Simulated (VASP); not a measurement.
Data:

```
Ti23O48
1.0
    9.31125     0.00000     0.00000
    0.00000     9.31125     0.00000
    0.00000     0.00000     8.90603
Ti O
23 48
Direct
  0.00000   0.00000   0.00000
  0.25000   0.25000   0.16667
  0.00000   0.00000   0.33333
  0.25000   0.25000   0.50000
  0.00000   0.00000   0.66667
  0.25000   0.25000   0.83333
  0.00000   0.50000   0.00000
  0.25000   0.75000   0.16667
  0.00000   0.50000   0.33333
  0.25000   0.75000   0.50000
  0.00000   0.50000   0.66667
  0.25000   0.75000   0.83333
  0.50000   0.00000   0.00000
  0.75000   0.25000   0.16667
  0.50000   0.00000   0.33333
  0.75000   0.25000   0.50000
  0.50000   0.00000   0.66667
  0.75000   0.25000   0.83333
  0.50413   0.49611   0.99836
  0.75000   0.75000   0.16667
  0.75000   0.75000   0.50000
  0.50291   0.50465   0.66928
  0.75000   0.75000   0.83333
  0.15250   0.15250   0.00000
  0.40250   0.09750   0.16667
  0.09750   0.40250   0.16667
  0.34750   0.34750   0.00000
  0.15250   0.15250   0.33333
  0.40250   0.09750   0.50000
  0.09750   0.40250   0.50000
  0.35102   0.34503   0.32961
  0.15250   0.15250   0.66667
  0.40250   0.09750   0.83333
  0.09750   0.40250   0.83333
  0.34750   0.34750   0.66667
  0.15250   0.65250   0.00000
  0.39986   0.60139   0.16874
  0.09750   0.90250   0.16667
  0.34750   0.84750   0.00000
  0.15250   0.65250   0.33333
  0.40739   0.60062   0.49979
  0.09750   0.90250   0.50000
  0.34750   0.84750   0.33333
  0.15250   0.65250   0.66667
  0.40250   0.59750   0.83333
  0.09750   0.90250   0.83333
  0.34750   0.84750   0.66667
  0.65250   0.15250   0.00000
  0.90250   0.09750   0.16667
  0.60214   0.40198   0.16545
  0.84750   0.34750   0.00000
  0.65250   0.15250   0.33333
  0.90250   0.09750   0.50000
  0.59748   0.40037   0.50246
  0.84750   0.34750   0.33333
  0.65250   0.15250   0.66667
  0.90250   0.09750   0.83333
  0.59750   0.40250   0.83333
  0.84750   0.34750   0.66667
  0.65250   0.65250   0.00000
  0.90250   0.59750   0.16667
  0.59750   0.90250   0.16667
  0.84750   0.84750   0.00000
  0.65018   0.65199   0.33031
  0.90250   0.59750   0.50000
  0.59750   0.90250   0.50000
  0.84750   0.84750   0.33333
  0.65250   0.65250   0.66667
  0.90250   0.59750   0.83333
  0.59750   0.90250   0.83333
  0.84750   0.84750   0.66667
```
Cell charge +1.

Calculation: PBE GGA, VASP's PBE PAW potentials (set 64) (plane waves; VASP). Run with PREC = Normal, LREAL = Auto, ISYM = 0, NELECT = 379.0, EDIFF = 1E-5, 400 eV cut-off, 1×1×1 Γ-centred mesh, Gaussian smearing of 0.050 eV, potentials Ti O. Starting moments (MAGMOM): 71*0.0141. The cell's moment is fixed (NUPDOWN = 1); the holes at a cation vacancy can also align to a higher moment, which this run does not test and which may lie lower.

At this cut-off the stress carries a Pulay error, which pulls relaxed volumes low. The cell is charged, with a uniform compensating background. The supercell is sampled at Γ alone, which is coarse: total energies, pressure and levels can be off, energies of defects by several tenths of an eV.

Task: The ions are relaxed. Predict the relaxed structure.

Result: 
```
Ti23O48
1.0
    9.31125     0.00000     0.00000
    0.00000     9.31125     0.00000
    0.00000     0.00000     8.90603
Ti O
23 48
Direct
  0.00049   0.00003   0.00107
  0.25512   0.25506   0.17129
  0.00017   0.99997   0.33329
  0.25524   0.25526   0.49514
  0.00069   0.00025   0.66550
  0.24751   0.24743   0.83322
  0.99995   0.49987   0.00039
  0.25428   0.74572   0.16852
  0.99996   0.49994   0.33325
  0.25436   0.74582   0.49785
  0.00000   0.49976   0.66612
  0.25417   0.74555   0.83319
  0.50010   0.99995   0.00039
  0.74611   0.25425   0.16871
  0.50006   0.00005   0.33328
  0.74585   0.25389   0.49823
  0.49990   0.99985   0.66616
  0.74600   0.25384   0.83344
  0.50031   0.50010   0.01213
  0.74502   0.74503   0.17123
  0.74523   0.74513   0.49522
  0.50036   0.50014   0.65452
  0.75332   0.75316   0.83327
  0.15210   0.15184   0.99995
  0.40357   0.09859   0.16639
  0.09888   0.40363   0.16634
  0.34804   0.34759   0.99720
  0.15101   0.15101   0.33336
  0.40381   0.09879   0.50021
  0.09889   0.40365   0.50019
  0.34344   0.34334   0.33310
  0.15217   0.15177   0.66657
  0.40240   0.09838   0.83331
  0.09843   0.40213   0.83335
  0.34782   0.34794   0.66939
  0.14748   0.65425   0.99816
  0.39362   0.60665   0.14917
  0.09751   0.90281   0.16566
  0.34596   0.85263   0.99802
  0.15019   0.65242   0.33329
  0.39385   0.60693   0.51747
  0.09750   0.90279   0.50096
  0.34770   0.85009   0.33316
  0.14770   0.65409   0.66817
  0.40061   0.59965   0.83334
  0.09788   0.90209   0.83324
  0.34587   0.85278   0.66843
  0.65431   0.14743   0.99838
  0.90301   0.09737   0.16560
  0.60708   0.39366   0.14929
  0.85291   0.34577   0.99816
  0.65259   0.15006   0.33323
  0.90283   0.09722   0.50099
  0.60687   0.39331   0.51748
  0.85030   0.34740   0.33358
  0.65440   0.14729   0.66853
  0.90244   0.09777   0.83333
  0.59989   0.40034   0.83329
  0.85286   0.34576   0.66850
  0.65259   0.65240   0.99709
  0.90146   0.59639   0.16640
  0.59659   0.90141   0.16642
  0.84843   0.84826   0.00020
  0.65709   0.65684   0.33335
  0.90161   0.59652   0.50023
  0.59652   0.90134   0.50021
  0.84939   0.84922   0.33329
  0.65267   0.65237   0.66952
  0.90206   0.59798   0.83326
  0.59810   0.90184   0.83333
  0.84851   0.84830   0.66651
```
Cell charge +1. The cell ends with 1.00 μB, on the first 30 sites 0.00 -0.01 0.00 -0.01 0.00 -0.01 -0.01 -0.01 0.00 -0.01 -0.01 -0.02 -0.01 -0.01 0.00 -0.01 -0.01 -0.02 -0.02 -0.01 -0.01 -0.02 -0.01 0.01 0.01 0.01 0.02 0.01 0.01 0.01 μB.

Task: How much energy does the relaxation gain?

Result: The energy (σ→0) changes by -23.7 meV/atom, in 18 ionic steps. The run warned that electronic self-consistency was not reached within the 100 iterations allowed, so the gain is rough if this befell the first step.

```csv
step,E(σ→0) (eV),max force (eV/Å),pressure (GPa),volume (Å³)
1,-611.8778,2.646,-6.78,772.15
2,-613.1872,1.025,-6.48,772.15
3,-613.2077,0.975,-6.28,772.15
4,-613.4348,0.956,-5.81,772.15
5,-613.4469,0.577,-5.93,772.15
6,-613.4974,0.495,-5.90,772.15
7,-613.4993,0.430,-5.92,772.15
8,-613.5271,0.198,-5.84,772.15
9,-613.5316,0.219,-5.79,772.15
10,-613.5472,0.141,-5.76,772.15
11,-613.5486,0.143,-5.75,772.15
12,-613.5568,0.125,-5.70,772.15
13,-613.5570,0.152,-5.69,772.15
14,-613.5608,0.081,-5.68,772.15
15,-613.5608,0.078,-5.68,772.15
16,-613.5629,0.049,-5.70,772.15
17,-613.5629,0.049,-5.70,772.15
18,-613.5638,0.023,-5.68,772.15
```

The cell is a supercell with a defect, built from TiO2 (rutile): vac_Ti, charge +1.
